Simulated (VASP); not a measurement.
# LaS (Fm-3m) in VASP: single point with r2SCAN

Aim: the single point of LaS with r2SCAN.

All numbers are computed with VASP 6.6.1; they aren't measurements. Logs are shortened: lines on timing, memory, paths and dates and some standing lists are left out, and cuts for length are marked.

**1. The cell of the first run**

Symmetry: Fm-3m, No. 225, cubic system. The conventional cell has a = 5.918 Å, b = 5.918 Å, c = 5.918 Å, α = 90.00°, β = 90.00°, γ = 90.00°. La (site symmetry m-3m) has 6 S at 2.96 Å within 3.9 Å. S (site symmetry m-3m) has 6 La at 2.96 Å within 3.9 Å.

**2. Single point, r2SCAN**

Contents of POSCAR:

```
LaS
1.0
    0.0000000000      2.9590090000      2.9590090000
    2.9590090000      0.0000000000      2.9590090000
    2.9590090000      2.9590090000      0.0000000000
La S
1 1
Direct
    0.0000000000      0.0000000000      0.0000000000
    0.5000000000      0.5000000000      0.5000000000
```

Contents of INCAR.step1:

```
ALGO     = Normal         # electronic algorithm
EDIFF    = 1E-5           # SCF threshold, eV
ENCUT    = 550            # plane-wave cutoff, eV
GGA      = PE             # functional
GGA_COMPAT= F            
ISMEAR   = -1             # smearing method
LASPH    = T              # aspherical terms in the spheres
LCHARG   = F              # write CHGCAR
LMAXMIX  = 6              # l up to which the mixer works
LREAL    = F              # projectors in reciprocal space
LWAVE    = T              # write WAVECAR
NBANDS   = 16             # bands
NELM     = 200            # most SCF steps
PREC     = Accurate       # precision mode
SIGMA    = 0.1            # smearing width, eV
```

Contents of INCAR.step2:

```
ALGO     = Normal         # electronic algorithm
EDIFF    = 1E-6           # SCF threshold, eV
ENCUT    = 550            # plane-wave cutoff, eV
GGA_COMPAT= F            
ISIF     = 2              # what is computed and relaxed
ISMEAR   = -1             # smearing method
ISTART   = 1            
LASPH    = T              # aspherical terms in the spheres
LCHARG   = T              # write CHGCAR
LELF     = T              # ELF
LMAXMIX  = 6              # l up to which the mixer works
LMIXTAU  = T            
LREAL    = F              # projectors in reciprocal space
LVHAR    = T            
LWAVE    = F              # write WAVECAR
METAGGA  = R2SCAN         # meta-GGA
NBANDS   = 16             # bands
NELM     = 200            # most SCF steps
PREC     = Accurate       # precision mode
SIGMA    = 0.1            # smearing width, eV
```

Contents of KPOINTS:

```
k-points
0
Gamma
  10 10 10
```

Potentials or basis: VASP PAW PBE potentials, release 64 (La, S).

Command:

```
$ cat potpaw_PBE.64/La/POTCAR potpaw_PBE.64/S/POTCAR > POTCAR
$ cp INCAR.step1 INCAR
$ mpirun -np 1 vasp_std > vasp.out
$ cp INCAR.step2 INCAR
$ mpirun -np 1 vasp_std > vasp.out
```

OUTCAR:

```text
EDIFF = 1E-6
   ENCUT = 550
   ISIF = 2
   ISMEAR = -1
   ISTART = 1
   LASPH = T
   LREAL = F
   METAGGA = R2SCAN
   NELM = 200
   PREC = Accurate

 ion  position               nearest neighbor table
   1  0.000  0.000  0.000-   2 2.96   2 2.96   2 2.96   2 2.96   2 2.96   2 2.96
   2  0.500  0.500  0.500-   1 2.96   1 2.96   1 2.96   1 2.96   1 2.96   1 2.96

  LATTYP: Found a face centered cubic cell.
 ALAT       =     5.9180180000

  Lattice vectors:

 A1 = (   0.0000000000,   2.9590090000,   2.9590090000)
 A2 = (   2.9590090000,   0.0000000000,   2.9590090000)
 A3 = (   2.9590090000,   2.9590090000,   0.0000000000)

Analysis of symmetry for initial positions (statically):
=====================================================================
 Subroutine PRICEL returns:
 Original cell was already a primitive cell.

 Routine SETGRP: Setting up the symmetry group for a
 face centered cubic supercell.

 Subroutine GETGRP returns: Found 48 space group operations
 (whereof 48 operations were pure point group operations)
 out of a pool of 48 trial point group operations.

The static configuration has the point symmetry O_h .

Analysis of symmetry for dynamics (positions and initial velocities):
=====================================================================
 Subroutine PRICEL returns:
 Original cell was already a primitive cell.

 Routine SETGRP: Setting up the symmetry group for a
 face centered cubic supercell.

 Subroutine GETGRP returns: Found 48 space group operations
 (whereof 48 operations were pure point group operations)
 out of a pool of 48 trial point group operations.

The dynamic configuration has the point symmetry O_h .

 Subroutine INISYM returns: Found 48 space group operations
 (whereof 48 operations are pure point group operations),
 and found     1 'primitive' translations

----------------------------------------------------------------------------------------

                                     Primitive cell

  volume of cell :      51.8166

  direct lattice vectors                    reciprocal lattice vectors
     0.000000000  2.959009000  2.959009000    -0.168975491  0.168975491  0.168975491
     2.959009000  0.000000000  2.959009000     0.168975491 -0.168975491  0.168975491
     2.959009000  2.959009000  0.000000000     0.168975491  0.168975491 -0.168975491

  length of vectors
     4.184670659  4.184670659  4.184670659     0.292674136  0.292674136  0.292674136

  position of ions in fractional coordinates (direct lattice)
     0.000000000  0.000000000  0.000000000
     0.500000000  0.500000000  0.500000000

  ion indices of the primitive-cell ions
   primitive index   ion index
                 1           1
                 2           2

----------------------------------------------------------------------------------------

 KPOINTS: k-points

Automatic generation of k-mesh.
 Grid dimensions read from file:
 generate k-points for:   10   10   10

 Generating k-lattice:

  Cartesian coordinates                     Fractional coordinates (reciprocal lattice)
    -0.016897549  0.016897549  0.016897549     0.100000000  0.000000000  0.000000000
     0.016897549 -0.016897549  0.016897549     0.000000000  0.100000000  0.000000000
     0.016897549  0.016897549 -0.016897549     0.000000000  0.000000000  0.100000000

  Length of vectors
     0.029267414  0.029267414  0.029267414

  Shift w.r.t. Gamma in fractional coordinates (k-lattice)
     0.000000000  0.000000000  0.000000000

 Subroutine IBZKPT returns following result:
 ===========================================

 Found     47 irreducible k-points:

 Following reciprocal coordinates:
            Coordinates               Weight
  0.000000  0.000000  0.000000      1.000000
  0.100000  0.000000  0.000000      8.000000
  0.200000  0.000000  0.000000      8.000000
  0.300000  0.000000  0.000000      8.000000
  0.400000  0.000000  0.000000      8.000000
  0.500000  0.000000  0.000000      4.000000
[... 16 lines left out ...]
  0.300000  0.300000  0.000000      6.000000
  0.400000  0.300000  0.000000     24.000000
 [... further k-points ...]
   k-points           NKPTS =     47   k-points in BZ     NKDIM =     47   number of bands    NBANDS=     16
   number of dos      NEDOS =    301   number of ions     NIONS =      2
   total plane-waves  NPLWV =  32768
   dimension x,y,z NGX =    32 NGY =   32 NGZ =   32
   dimension x,y,z NGXF=    64 NGYF=   64 NGZF=   64
   ions per type =               1   1
   NGX,Y,Z   is equivalent  to a cutoff of  12.71, 12.71, 12.71 a.u.
   NGXF,Y,Z  is equivalent  to a cutoff of  25.43, 25.43, 25.43 a.u.
 SYSTEM =  unknown system
   PREC   = accura    normal or accurate (medium, high low for compatibility)
   ISTART =      1    job   : 0-new  1-cont  2-samecut
   ICHARG =      0    charge: 1-file 2-atom 10-const
   ISPIN  =      1    spin polarized calculation?
   LNONCOLLINEAR =      F non collinear calculations
   LSORBIT =      F    spin-orbit coupling
   LASPH  =      T    aspherical Exc in radial PAW
   ENCUT  =  550.0 eV  40.42 Ry    6.36 a.u.   8.00  8.00  8.00*2*pi/ulx,y,z
   NELM   =    200;   NELMIN=  2; NELMDL=  0     # of ELM steps
   EDIFF  = 0.1E-05   stopping-criterion for ELM
   LREAL  =      F    real-space projection
   EDIFFG = 0.1E-04   stopping-criterion for IOM
   NSW    =      0    number of steps for IOM
   IBRION =     -1    ionic relax: 0-MD 1-quasi-New 2-CG
   NFREE  =      0    steps in history (QN), initial steepest desc. (CG)
   ISIF   =      2    stress and relaxation
   ISYM   =      2    0-nonsym 1-usesym 2-fastsym
   POTIM  = 0.5000    time-step for ionic-motion
   TEBEG  =    0.0;   TEEND  =   0.0 temperature during run
   PSTRESS=    0.0 pullay stress
   NELECT =      17.0000    total number of electrons
   NUPDOWN=      -1.0000    fix difference up-down
   EMIN   =  10.00;   EMAX   =-10.00  energy-range for DOS
   EFERMI =   0.00;   METHOD = LEGACY
   ISMEAR =    -1;   SIGMA  =   0.10  broadening in eV -4-tet -1-fermi 0-gaus
   EFERMI_NEDOS =   21; number of points for ismear=-14 and -15
   IALGO  =     38    algorithm
   IMIX   =      4    mixing-type and parameters
     AMIX     =   0.40;   BMIX     =  1.00
     AMIX_MAG =   1.60;   BMIX_MAG =  1.00
  volume/ion in A,a.u.               =      25.91       174.84
  Fermi-wavevector in a.u.,A,eV,Ry     =   1.129106  2.133702 17.345811  1.274881
  Thomas-Fermi vector in A             =   2.265799
   LORBIT       =      0    0 simple, 1 ext, 2 COOP (PROOUT), +10 PAW based schemes
   METAGGA = R2SCAN    functional components
   LHFCALC =     F    Hartree Fock is set to
   AEXX    =    0.0000 exact exchange contribution
   IVDW    =     0    specifies the selected vdW correction
   LEPSILON=     F    determine dielectric tensor
   LRPA    =     F    only Hartree local field effects (RPA)
 non-spin polarized calculation
  energy-cutoff  :      550.00
  volume of cell :       51.82
 maximum number of plane-waves:      1531
   NGX = 17   NGY = 17   NGZ = 17

 number of electron      16.9999999 magnetization

 Free energy of the ion-electron system (eV)
  ---------------------------------------------------
  ext. energy  EPLUGINS =         0.00000000
  ---------------------------------------------------
  free energy    TOTEN  =       -42.64525179 eV

  energy without entropy =      -42.60741687  energy(sigma->0) =      -42.62633433

 E-fermi :   8.8642     XC(G=0): -10.4346

 val. band max:        8.8350317942   @ k =  -0.4000   0.3000   0.0000
 cond. band min:       8.8853248882   @ k =  -0.1000   0.1000   0.0000
 fundamental gap:      0.0502930941
 Fermi energy:         8.8641811255

 k-point     1 :       0.0000    0.0000    0.0000
  band No.  band energies     occupation
      1     -25.6947      2.00000
      2      -8.7909      2.00000
      3      -8.7909      2.00000
      4      -8.7909      2.00000
      5      -5.8999      2.00000
      6       5.1447      2.00000
[... 8 lines left out ...]
     15      10.5335      0.00000
     16      10.9960      0.00000

 k-point     2 :       0.1000    0.0000    0.0000
  band No.  band energies     occupation
      1     -25.6882      2.00000
      2      -8.9369      2.00000
      3      -8.7956      2.00000
      4      -8.7956      2.00000
      5      -5.7291      2.00000
      6       4.8284      2.00000
[... 8 lines left out ...]
     15      10.9095      0.00000
     16      10.9975      0.00000

 k-point     3 :       0.2000    0.0000    0.0000
  band No.  band energies     occupation
      1     -25.6711      2.00000
      2      -9.2627      2.00000
      3      -8.8079      2.00000
      4      -8.8079      2.00000
      5      -5.3353      2.00000
      6       4.1363      2.00000
[... 8 lines left out ...]
     15      11.0015      0.00000
     16      11.1118      0.00000

 k-point     4 :       0.3000    0.0000    0.0000
  band No.  band energies     occupation
      1     -25.6498      2.00000
      2      -9.5959      2.00000
      3      -8.8228      2.00000
      4      -8.8228      2.00000
      5      -4.9111      2.00000
      6       3.4332      2.00000
[... 8 lines left out ...]
     15      11.0063      0.00000
     16      11.3155      0.00000

 k-point     5 :       0.4000    0.0000    0.0000
  band No.  band energies     occupation
      1     -25.6325      2.00000
      2      -9.8302      2.00000
      3      -8.8348      2.00000
      4      -8.8348      2.00000
      5      -4.5960      2.00000
      6       2.9330      2.00000
[... 8 lines left out ...]
     15      11.0103      0.00000
     16      11.5506      0.00000

 k-point     6 :       0.5000    0.0000    0.0000
  band No.  band energies     occupation
      1     -25.6259      2.00000
      2      -9.9136      2.00000
      3      -8.8394      2.00000
      4      -8.8394      2.00000
      5      -4.4798      2.00000
      6       2.7527      2.00000
[... 8 lines left out ...]
     15      11.0118      0.00000
     16      11.5608      0.00000
[... 267 lines left out ...]
 k-point    21 :      -0.3000    0.2000    0.0000
  band No.  band energies     occupation
      1     -25.6266      2.00000
      2      -9.6594      2.00000
      3      -9.0387      2.00000
      4      -8.8410      2.00000
      5      -4.8298      2.00000
      6       3.1603      2.00000
[... 8 lines left out ...]
     15      10.9551      0.00000
     16      11.5874      0.00000

 k-point    22 :      -0.2000    0.2000    0.0000
  band No.  band energies     occupation
      1     -25.6428      2.00000
      2      -9.5365      2.00000
      3      -8.9784      2.00000
      4      -8.8095      2.00000
      5      -4.9524      2.00000
      6       3.3293      2.00000
[... 8 lines left out ...]
     15      10.9675      0.00000
     16      11.3062      0.00000

 k-point    23 :       0.3000    0.3000    0.0000
  band No.  band energies     occupation
      1     -25.6361      2.00000
      2      -9.3796      2.00000
      3      -8.9516      2.00000
      4      -8.9516      2.00000
      5      -5.3664      2.00000
      6       3.6223      2.00000
[... 8 lines left out ...]
     15      11.1327      0.00000
     16      11.1933      0.00000

 k-point    24 :       0.4000    0.3000    0.0000
  band No.  band energies     occupation
      1     -25.6228      2.00000
      2      -9.4461      2.00000
      3      -9.0023      2.00000
      4      -8.9752      2.00000
      5      -5.3991      2.00000
      6       3.8569      2.00000
[... 8 lines left out ...]
     15      11.0299      0.00000
     16      11.2117      0.00000

 [... further k-points ...]

------------------------ aborting loop because EDIFF is reached ----------------------------------------

  FORCE on cell =-STRESS in cart. coord.  units (eV):
  Direction    XX          YY          ZZ          XY          YZ          ZX
  --------------------------------------------------------------------------------------
  -------------------------------------------------------------------------------------
  Total       -0.4367497     -0.4367497     -0.4367497      0.0000000      0.0000000     -0.0000000
  in kB      -13.5043691    -13.5043691    -13.5043691      0.0000000      0.0000000     -0.0000000
  external PRESSURE =     -13.5043691 kB  Pullay stress =       0.0000000 kB

 VOLUME and BASIS-vectors are now :
 -----------------------------------------------------------------------------
  energy-cutoff  :      550.00
  volume of cell :       51.82
      direct lattice vectors                 reciprocal lattice vectors
     0.000000000  2.959009000  2.959009000    -0.168975491  0.168975491  0.168975491
     2.959009000  0.000000000  2.959009000     0.168975491 -0.168975491  0.168975491
     2.959009000  2.959009000  0.000000000     0.168975491  0.168975491 -0.168975491

 POSITION                                       TOTAL-FORCE (eV/Angst)
 -----------------------------------------------------------------------------------
      0.00000      0.00000      0.00000        -0.000000     -0.000000      0.000000
      2.95901      2.95901      2.95901         0.000000      0.000000     -0.000000
 -----------------------------------------------------------------------------------
    total drift:                                0.000000     -0.000000     -0.000000

  FREE ENERGIE OF THE ION-ELECTRON SYSTEM (eV)
  ---------------------------------------------------
  free  energy   TOTEN  =       -42.6452517912 eV

  energy  without entropy=      -42.6074168739  energy(sigma->0) =      -42.62633433
```

It took 2.5 min on 1 thread of Intel Xeon 8481C, shared host; peak memory 0.23 GiB.

What came out:

```
Free energy            : -42.6453 eV
Pressure               : -1.4 GPa
Band gap on the k mesh : zero (an odd number of electrons rules out a gap without spin polarisation)
```

Levels at points of the mesh, in eV from the Fermi level:
| k point | band 6 | band 7 | band 8 | band 9 | band 10 | band 11 |
| --- | --- | --- | --- | --- | --- | --- |
| (0.00, 0.00, 0.00) | -3.72 | -3.72 | -3.72 | 0.16 | 0.16 | 0.16 |
| (0.50, 0.00, 0.00) | -6.11 | -5.15 | -5.15 | 1.19 | 1.60 | 1.60 |
| (0.50, 0.50, 0.00) | -4.22 | -3.81 | -3.81 | -1.88 | 1.79 | 1.80 |

Caveat: the PAW data sets were made with another functional, which shifts forces and pressure a little; spin-orbit coupling is left out, which moves the levels of the heavy elements; an odd number of electrons without spin polarisation forces a metal; a magnetic or distorted state may lie lower.

The gap in the log of VASP goes by the Fermi energy; the results here count the filled bands.